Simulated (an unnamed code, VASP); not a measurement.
# P (blue phosphorene, 2 layers, AB stacking) in two plane-wave programs, part 2 of 2

Wanted: the spread between two codes on one cell, functional and k mesh. The structure shown is the start of the unnamed-code relaxation below; VASP solves that cell, so the two are compared at the walk's first step.

VASP 6.6.1 and the unnamed code.

So far: The structure; the unnamed code: relaxation, PBE with D3(BJ).

### 3. VASP: single point, PBE with D3(BJ), start cell

Level of this step: PBE with D3(BJ); plane waves and PAW (P) (VASP).

The same cell, functional, mesh and smearing now go to VASP, with its own data sets.

Lines of VASP's logs that name or quote its potential files are left out.

INCAR

```
SYSTEM = P
PREC = Accurate
ENCUT = 400
EDIFF = 1E-06
NELM = 120
ISMEAR = -1
SIGMA = 0.05
LREAL = .FALSE.
ALGO = Normal
GGA = PE
IVDW = 12
NBANDS = 16
LORBIT = 11
LWAVE = .FALSE.
LCHARG = .FALSE.
ISIF = 2
LDIPOL = .TRUE.
IDIPOL = 3
DIPOL = 0.5 0.5 0.5
LVHAR = .TRUE.
LASPH = .TRUE.
GGA_COMPAT = .FALSE.
EFERMI = MIDGAP
NELMDL = -8
```

POSCAR

```
P
1.0
    3.2800000000      0.0000000000      0.0000000000
   -1.6400000000      2.8405630000      0.0000000000
    0.0000000000      0.0000000000     27.7800000000
P
4
Direct
    0.6666666080      0.3333332160      0.3959683225
    0.3333333920      0.6666667840      0.4406047516
    0.0000000000      0.0000000000      0.5593952484
    0.6666666080      0.3333332160      0.6040316775
```

KPOINTS

```
Automatic mesh
0
Gamma
12 12 1
0 0 0
```

PAW data sets: P (PBE family, release 64).

The run is started by

```console
$ mpirun -np 1 vasp_std
```

Numbers of over 12 decimals in the logs are rounded to 6 here.

Output:

```text
[banner, memory and clock lines left out]
running    1 mpi-ranks, on    1 nodes
 distrk:  each k-point on    1 cores,    1 groups
 distr:  one band on    1 cores,    1 groups

 POSCAR found type information on POSCAR P
 POSCAR found :  1 types and       4 ions
 LDA part: xc-table for (Slater+PW92), standard interpolation
 POSCAR, INCAR and KPOINTS ok, starting setup
 FFT: planning ... GRIDC
 FFT: planning ... GRID_SOFT
 FFT: planning ... GRID
 WAVECAR not read
 entering main loop
       N       E                     dE             d eps       ncg     rms          rms(c)
DAV:   1     0.117817756956E+03    0.11782E+03   -0.57940E+03   608   0.727E+02
DAV:   2    -0.100040524138E+02   -0.12782E+03   -0.12175E+03   928   0.153E+02
DAV:   3    -0.213745266988E+02   -0.11370E+02   -0.11326E+02   872   0.542E+01
DAV:   4    -0.215784071666E+02   -0.20388E+00   -0.20342E+00   904   0.908E+00
DAV:   5    -0.215854182273E+02   -0.70111E-02   -0.70102E-02   896   0.154E+00
DAV:   6    -0.215856326834E+02   -0.21446E-03   -0.21445E-03   928   0.236E-01
DAV:   7    -0.215856378956E+02   -0.52122E-05   -0.52122E-05   920   0.337E-02
DAV:   8    -0.215856381349E+02   -0.23925E-06   -0.23927E-06   736   0.551E-03    0.984E+00
DAV:   9    -0.214573016333E+02    0.12834E+00   -0.75594E-02   768   0.145E+00    0.583E+00
DAV:  10    -0.214041800395E+02    0.53122E-01   -0.14578E-01   816   0.206E+00    0.290E-01
DAV:  11    -0.214049356185E+02   -0.75558E-03   -0.13120E-02   728   0.685E-01    0.144E-01
DAV:  12    -0.214050167823E+02   -0.81164E-04   -0.49323E-04  1024   0.131E-01    0.105E-01
DAV:  13    -0.214050733653E+02   -0.56583E-04   -0.23482E-04   720   0.828E-02    0.721E-02
DAV:  14    -0.214050887868E+02   -0.15422E-04   -0.41236E-05   816   0.408E-02    0.149E-02
DAV:  15    -0.214051063701E+02   -0.17583E-04   -0.24226E-06   664   0.842E-03    0.938E-03
DAV:  16    -0.214051453359E+02   -0.38966E-04   -0.15545E-05   696   0.171E-02    0.930E-03
DAV:  17    -0.214051603662E+02   -0.15030E-04   -0.11086E-06   688   0.449E-03    0.196E-03
DAV:  18    -0.214051829023E+02   -0.22536E-04   -0.41346E-06   616   0.607E-03    0.632E-03
DAV:  19    -0.214051860055E+02   -0.31033E-05   -0.15885E-07   616   0.191E-03    0.181E-03
DAV:  20    -0.214051905141E+02   -0.45086E-05   -0.46180E-08   512   0.988E-04    0.552E-04
DAV:  21    -0.214051976592E+02   -0.71451E-05   -0.12873E-07   568   0.112E-03    0.639E-04
DAV:  22    -0.214052010001E+02   -0.33409E-05   -0.63785E-08   544   0.756E-04    0.208E-04
DAV:  23    -0.214052014523E+02   -0.45218E-06   -0.67898E-09   440   0.297E-04
   1 F= -.22457016E+02 E0= -.22457015E+02  d E =-.222342E-05
```

OUTCAR, selected parts (step 3):

```text
ion  position               nearest neighbor table
   1  0.667  0.333  0.396-   2 2.26   2 2.26   2 2.26
   2  0.333  0.667  0.441-   1 2.26   1 2.26   1 2.26
   3  0.000  0.000  0.559-   4 2.26   4 2.26   4 2.26
   4  0.667  0.333  0.604-   3 2.26   3 2.26   3 2.26

  LATTYP: Found a hexagonal cell.
 ALAT       =     3.2800000000
 C/A-ratio  =     8.4695121951

 Subroutine GETGRP returns: Found 12 space group operations
 (whereof  6 operations were pure point group operations)

The static configuration has the point symmetry C_3v.
 The point group associated with its full space group is D_3d.

 Found     19 irreducible k-points:

   k-points           NKPTS =     19   k-points in BZ     NKDIM =     19   number of bands    NBANDS=     16

   dimension x,y,z NGX =    24 NGY =   24 NGZ =  192
   dimension x,y,z NGXF=    48 NGYF=   48 NGZF=  384

   ENCUT  =  400.0 eV  29.40 Ry    5.42 a.u.   5.35  5.35 45.30*2*pi/ulx,y,z

   NELECT =      20.0000    total number of electrons

 k-points in reciprocal lattice and weights: Automatic mesh
   0.00000000  0.00000000  0.00000000       0.007
   0.08333333 -0.00000000  0.00000000       0.042
   0.16666667 -0.00000000  0.00000000       0.042
   0.25000000 -0.00000000  0.00000000       0.042
   0.33333333 -0.00000000  0.00000000       0.042
   0.41666667  0.00000000  0.00000000       0.042
   0.50000000 -0.00000000  0.00000000       0.021
   0.08333333  0.08333333  0.00000000       0.042
   0.16666667  0.08333333  0.00000000       0.083
[...]
0.33333333  0.25000000  0.00000000       0.083
   0.33333333  0.33333333  0.00000000       0.014

 dipolmoment           0.000000      0.000000      0.000000 electrons x Angstroem

 average (electrostatic) potential at core
       1 -90.8839       2 -90.8824       3 -90.8824       4 -90.8839

 E-fermi :  -1.6198

 k-point     1 :       0.0000    0.0000    0.0000
  band No.  band energies     occupation
    ...
      6      -2.9387      2.00000
      7      -2.9387      2.00000
      8      -2.9343      2.00000
      9      -2.9343      2.00000
     10      -2.3345      2.00000
     11       0.9657      0.00000
     12       1.0355      0.00000
     13       1.0355      0.00000
     14       1.0641      0.00000
     15       1.1413      0.00000
    ...

 k-point     2 :       0.0833   -0.0000    0.0000
  band No.  band energies     occupation
    ...
      6      -3.8139      2.00000
      7      -3.7377      2.00000
      8      -3.1972      2.00000
      9      -3.1719      2.00000
     10      -2.2873      2.00000
     11       0.7284      0.00000
     12       0.8311      0.00000
     13       1.3473      0.00000
     14       1.4600      0.00000
     15       1.8257      0.00000
    ...

 k-point     3 :       0.1667   -0.0000    0.0000
  band No.  band energies     occupation
    ...
      6      -5.3602      2.00000
      7      -3.7397      2.00000
      8      -3.7008      2.00000
      9      -3.6012      2.00000
     10      -2.2300      1.99999
     11       0.0987      0.00000
     12       0.1500      0.00000
     13       1.9605      0.00000
     14       2.1123      0.00000
     15       2.7707      0.00000
    ...

 Edisp (eV)   -1.05182

  Total      -0.85042    -0.85042    -0.31841     0.00000     0.00000     0.00000
  in kB      -5.26421    -5.26420    -1.97100     0.00000     0.00000     0.00000
  external pressure =       -4.17 kB  Pullay stress =        0.00 kB

  energy-cutoff  :      400.00
  volume of cell :      258.83
      direct lattice vectors                 reciprocal lattice vectors
     3.280000000  0.000000000  0.000000000     0.304878049  0.176021444  0.000000000
    -1.640000000  2.840563000  0.000000000     0.000000000  0.352042887  0.000000000
     0.000000000  0.000000000 27.780000000     0.000000000  0.000000000  0.035997120

 POSITION                                       TOTAL-FORCE (eV/Angst)
 -----------------------------------------------------------------------------------
      1.64000      0.94685     11.00000        -0.000000      0.000000      0.122899
      0.00000      1.89371     12.24000         0.000000      0.000000     -0.121140
      0.00000      0.00000     15.54000        -0.000000      0.000000      0.121140
      1.64000      0.94685     16.78000         0.000000      0.000000     -0.122899
 -----------------------------------------------------------------------------------
    total drift:                               -0.000000      0.000074      0.000041

  FREE ENERGIE OF THE ION-ELECTRON SYSTEM (eV)
  ---------------------------------------------------
  free  energy   TOTEN  =       -22.4570164963 eV

  energy  without entropy=      -22.4570142729  energy(sigma->0) =      -22.45701538

 vacuum level on the upper side and lower side of the slab         3.354         3.354

 total charge
# of ion       s       p       d       tot
------------------------------------------
    1        1.096   1.354   0.000   2.451
    2        1.099   1.354   0.000   2.452
    3        1.099   1.354   0.000   2.452
    4        1.096   1.354   0.000   2.451
--------------------------------------------------
tot          4.390   5.416   0.000   9.806

[... 3 further parts left out ...]
```

### 4. Differences

Known differences besides the potentials themselves: the cutoff is 420 eV in the unnamed code and 400 eV in VASP. Total energies have different zeros and are not compared.

Forces (eV/Å; atoms numbered as in POSCAR):

```tsv
atom	unnamed code x, y, z	VASP x, y, z
P1	0.000, 0.000, 0.039	0.000, 0.000, 0.123
P2	0.000, 0.000, -0.036	0.000, 0.000, -0.121
P3	0.000, 0.000, 0.036	0.000, 0.000, 0.121
P4	0.000, 0.000, -0.039	0.000, 0.000, -0.123
```

The forces differ by 49 meV/Å r.m.s., where the r.m.s. force is 0.021 eV/Å in the unnamed code and 0.070 eV/Å in VASP: the atoms lie near their places of rest in the unnamed code, so a percentage would say little (all taken over all components). Where the cell holds vacuum, a pressure given here is an average over it and none of the material.

### 5. Summary of results

```
r.m.s. force difference (single point, PBE with D3(BJ), start cell) : 49 meV/Å
```

The r.m.s. force difference is 49 meV/Å (single point, PBE with D3(BJ), start cell), beyond the 12 meV/Å picked in this series as the mark of a large difference. What causes the difference of the single point, PBE with D3(BJ), start cell pair stays open here. Such differences can come from data sets, numerical settings and the points named under the comparisons, not from the functional's error against experiment.

[Lines on the potential files, build, host, timing and source positions are cut from VASP's logs without a mark.]

[Logs are printed without paths, hosts, clocks, repeated set-up lines and the standing remarks that a program may print on its own settings, such as how far it seeks lower states.]

[Hosts, paths, dates, database ids (printed as entryN), source tags and the programs' standing remarks are cut or masked in the printed files.]

[VASP runs that did not converge can be left out without a line of their own.]
